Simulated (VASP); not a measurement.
# Vacuum between images (Å) for one kind of calculation, dipole moment against HOMO under the vacuum level

VASP 6.6.1, dipole of a molecule. Wanted: dipole moment within 0.02 D; HOMO under the vacuum level within 0.05 eV; forces within 0.02 eV/Å.

For each material the setting was tightened step by step while the others stayed fixed. A value counts as enough if it and every tighter one keep the quantity within half of the tolerance of the tightest run.

In 6 of the 9 materials the dipole moment asks for a tighter value than the HOMO under the vacuum level, in 1 it is the other way round, and in 2 both need the same.

| Material | Functional | Dipole moment: vacuum between images (Å) | HOMO under the vacuum level: vacuum between images (Å) | Forces: vacuum between images (Å) |
|---|---|---|---|---|
| KF (molecule in box) | PBE | ≤ 6 | 8 | ≤ 6 |
| PF₃ (molecule in box) | r2SCAN | 6 | 6 | > 12 |
| SiH₃Cl (molecule in box) | PBE | 6 | ≤ 4 | 6 |
| SiH₂Cl₂ (molecule in box) | PBE | 8 | ≤ 4 | 6 |
| SiI₂F₂ (molecule in box) | PBE | 8 | 6 | 8 |
| CH₂IBr (molecule in box) | B3LYP | 8 | ≤ 6 | 8 |
| GeSe (molecule in box) | PBE | 8 | 8 | 8 |
| CsI (molecule in box) | B3LYP | 10 | 8 | 8 |
| AgCl (molecule in box) | B3LYP | 10 | ≤ 6 | 8 |

A ≤ means that even the loosest run tried was enough; a > means that the value before the tightest run was still off, so the need isn't settled.

Wall-clock times: PBE relaxation (5 runs, 2 to 5 atoms), 8.8 to 16 min each; B3LYP relaxation (3 runs, 2 to 5 atoms), 25 to 71 min each; r2SCAN relaxation (4 atoms), 64 min. They ran on 4 MPI ranks of various AMD EPYC and Intel Xeon processors. Launch command: `mpirun -np 4 vasp_gam > vasp.out`. This isn't a like-for-like benchmark. The hosts were shared with other jobs.
